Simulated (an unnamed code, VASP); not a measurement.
# Cross-check of Na2CaSi7B12O34 (glassy 47SiO2-40B2O3-7CaO-7Na2O (mol %)) between VASP and the unnamed code, part 2 of 2

Wanted: the spread between two codes on one cell, functional and k mesh. Of the first pair: The structure shown is the start of the unnamed-code relaxation below; VASP solves that cell, so the two are compared at the walk's first step.

VASP 6.6.1 and the unnamed code.

So far. Step 3 (VASP: single point, PBE, start cell, pair 1): The run ends at a pressure of -3.07 GPa, with forces up to 3.8 eV/Å.

## (4) Differences

Known differences besides the potentials themselves: fixed occupations in the unnamed code, narrow Gaussian smearing in VASP; the data sets hold 592 valence electrons in the unnamed code (on its default PAW (the set named soft_2) files) and 584 in VASP; the cutoff is 420 eV in the unnamed code and 520 eV in VASP (PREC = Accurate, projectors in real space). Total energies have different zeros and are not compared.

Forces on 9 of the 112 atoms, those with the largest forces and the largest differences (eV/Å; atoms numbered as in POSCAR):

```csv
atom,"unnamed code x, y, z","VASP x, y, z"
B17,"0.546, 1.524, 1.527","0.531, 1.489, 1.484"
B18,"-1.177, 1.527, 1.801","-1.178, 1.482, 1.812"
B23,"2.022, -2.707, -1.834","1.965, -2.677, -1.797"
B31,"1.867, -1.244, -1.125","1.844, -1.221, -1.109"
B37,"1.966, -2.207, -1.317","1.932, -2.151, -1.279"
B38,"-2.870, -0.155, 0.376","-2.805, -0.149, 0.381"
O67,"-0.723, 1.554, 0.318","-0.668, 1.507, 0.296"
O99,"0.568, -0.547, -0.094","0.641, -0.497, -0.076"
O100,"-1.626, -1.586, -0.710","-1.622, -1.568, -0.695"
```

The forces differ by 19 meV/Å r.m.s., which is 2.4 % of the r.m.s. force of 0.806 eV/Å (both taken over all components).

## (5) the unnamed code: relaxation, PBE

This run makes the geometry at which the two programs are then compared. The cell compared in this pair holds 1359.92 Å³, against 1349.10 Å³ for the pair before.

The structure compared here is the end of the unnamed-code relaxation.

This is the run of step 2 again, met here at its other cell.

## (6) VASP: single point, PBE, relaxed cell, pair 2

The same cell, functional and mesh now go to VASP, with its own data sets.

INCAR

```
SYSTEM = Na2CaSi7B12O34
PREC = Accurate
ENCUT = 600
EDIFF = 1E-06
NELM = 120
ISMEAR = 0
SIGMA = 0.01
LREAL = Auto
ALGO = Normal
GGA = PE
NBANDS = 384
LORBIT = 11
LWAVE = .FALSE.
LCHARG = .FALSE.
ISIF = 2
LASPH = .TRUE.
GGA_COMPAT = .FALSE.
EFERMI = MIDGAP
NCORE = 4
```

POSCAR

```
Na2CaSi7B12O34
1.0
   11.1321880000      0.0142330000      0.1909650000
    0.0142330000     10.8824980000     -0.1316940000
    0.1909650000     -0.1316940000     11.2303580000
Si B Ca Na O
14 24 2 4 68
Direct
    0.2947700000      0.7090000000      0.9579600000
    0.3494800000      0.9890800000      0.1923200000
    0.3231800000      0.4534100000      0.5715900000
    0.6729200000      0.4925600000      0.0829000000
    0.6258800000      0.9545500000      0.2050700000
    0.2976400000      0.6160400000      0.3640500000
    0.0160800000      0.6490300000      0.6025600000
    0.7540100000      0.3884400000      0.3280400000
    0.5768500000      0.8443700000      0.8208900000
    0.0906800000      0.5391100000      0.0500400000
    0.8475700000      0.1105200000      0.9503300000
    0.7565500000      0.7572100000      0.3626200000
    0.4295400000      0.0766700000      0.9372100000
    0.6707900000      0.2813400000      0.6961100000
    0.8042700000      0.9599700000      0.7577800000
    0.1594400000      0.8325900000      0.2784500000
    0.9125700000      0.3500800000      0.6977500000
    0.1660400000      0.4102500000      0.2540200000
    0.3140200000      0.1699800000      0.7378200000
    0.9800800000      0.4751700000      0.4045700000
    0.1438200000      0.8734500000      0.6121700000
    0.1457900000      0.2983400000      0.6421100000
    0.1354600000      0.0168700000      0.4391300000
    0.9816400000      0.5459700000      0.8214400000
    0.5067000000      0.0972900000      0.6287400000
    0.3366500000      0.4950000000      0.8291800000
    0.8453200000      0.8167300000      0.5847800000
    0.5621500000      0.3885100000      0.5090300000
    0.5267200000      0.6952900000      0.4085300000
    0.8323400000      0.6486900000      0.9655900000
[... 76 atom lines left out ...]
    0.9794400000      0.5981200000      0.1345600000
    0.3530700000      0.0459000000      0.0582400000
    0.9111000000      0.6522100000      0.8712200000
    0.2205300000      0.2843800000      0.2565800000
    0.6405000000      0.3064200000      0.8346000000
    0.2187900000      0.7348000000      0.3383500000
```

KPOINTS

```
Automatic mesh
0
Gamma
1 1 1
0 0 0
```

Potentials, in the order of the species: Si, B, Ca_sv, Na_pv and O (PBE family, release 64).

Launch:

```sh
$ mpirun -np 16 vasp_gam
```

Numbers of over 12 decimals in the logs are rounded to 6 here.

What it wrote:

```text
[... set-up lines as in an earlier step ...]
 entering main loop
       N       E                     dE             d eps       ncg     rms          rms(c)
DAV:   1     0.675578026878E+04    0.67558E+04   -0.36602E+05   768   0.176E+03
DAV:   2    -0.185886957962E+03   -0.69417E+04   -0.65822E+04   928   0.441E+02
DAV:   3    -0.928947833953E+03   -0.74306E+03   -0.73093E+03   880   0.162E+02
DAV:   4    -0.958481963314E+03   -0.29534E+02   -0.29278E+02   960   0.346E+01
[...]
DAV:  17    -0.862385804773E+03   -0.96834E-06   -0.57084E-05   992   0.193E-02    0.110E-02
DAV:  18    -0.862385806989E+03   -0.22159E-05   -0.21563E-05   896   0.110E-02    0.603E-03
DAV:  19    -0.862385806915E+03    0.73902E-07   -0.28878E-06   736   0.509E-03
   1 F= -.86238581E+03 E0= -.86238581E+03  d E =0.000000E+00
```

OUTCAR, selected parts (step 6):

```text
  FREE ENERGIE OF THE ION-ELECTRON SYSTEM (eV)
  ---------------------------------------------------
  free  energy   TOTEN  =      -862.3858069152 eV

  energy  without entropy=     -862.3858069152  energy(sigma->0) =     -862.38580692
```

The run ends at a pressure of -0.09 GPa, with forces up to 0.095 eV/Å.

## (7) Comparison

What differs besides the data sets and the points named for the pairs above, as far as they apply: the data sets hold 592 valence electrons in the unnamed code (on its default PAW (the set named soft_2) files) and 584 in VASP; the cutoff is 420 eV in the unnamed code and 600 eV in VASP (PREC = Accurate, projectors in real space). Total energies have different zeros and are not compared.

Compared:

```csv
quantity,unnamed code,VASP,difference
pressure (GPa),0.00,-0.09,+0.08
gap on the k mesh (eV),4.225,4.228,-0.003
```

Forces on 8 of the 112 atoms, those with the largest forces and the largest differences (eV/Å; atoms numbered as in POSCAR):

```csv
atom,"unnamed code x, y, z","VASP x, y, z"
Si7,"0.020, -0.004, -0.021","0.045, -0.016, -0.082"
B17,"0.004, -0.004, -0.014","0.025, -0.054, -0.050"
B22,"0.009, 0.000, -0.002","-0.053, -0.027, -0.019"
B26,"0.014, 0.007, 0.003","0.035, -0.016, -0.058"
B36,"0.001, 0.012, -0.004","-0.044, 0.026, -0.051"
O67,"0.000, 0.000, -0.007","0.048, -0.042, -0.023"
O91,"0.007, 0.008, -0.005","-0.054, 0.041, -0.003"
O99,"-0.007, -0.008, -0.001","0.063, 0.032, 0.017"
```

The forces differ by 21 meV/Å r.m.s., which is 95.6 % of the r.m.s. force of 0.022 eV/Å (both taken over all components). A gap on the mesh is an upper bound, since the band edges may lie between its points.

## (8) Outcome

```
r.m.s. force difference (single point, PBE, start cell, pair 1)   : 2.4 % of the r.m.s. force
r.m.s. force difference (single point, PBE, relaxed cell, pair 2) : 21 meV/Å
```

What this shows: The r.m.s. force difference is 21 meV/Å (single point, PBE, relaxed cell, pair 2), beyond the 12 meV/Å picked in this series as the mark of a large difference. The data sets hold unlike numbers of valence electrons (592 in the unnamed code and 584 in VASP), so part of the differences may come from the potentials. What causes the difference of the single point, PBE, relaxed cell, pair 2 pair stays open here. How closely two codes agree says nothing of how well the functional describes the real material.

[Lines on the potential files, build, host, timing and source positions are cut from VASP's logs without a mark.]

[Logs are printed without paths, hosts, clocks, repeated set-up lines and the standing remarks that a program may print on its own settings, such as how far it seeks lower states.]

[Hosts, paths, dates, database ids (printed as entryN), source tags and the programs' standing remarks are cut or masked in the printed files.]

[VASP runs that did not converge can be left out without a line of their own.]
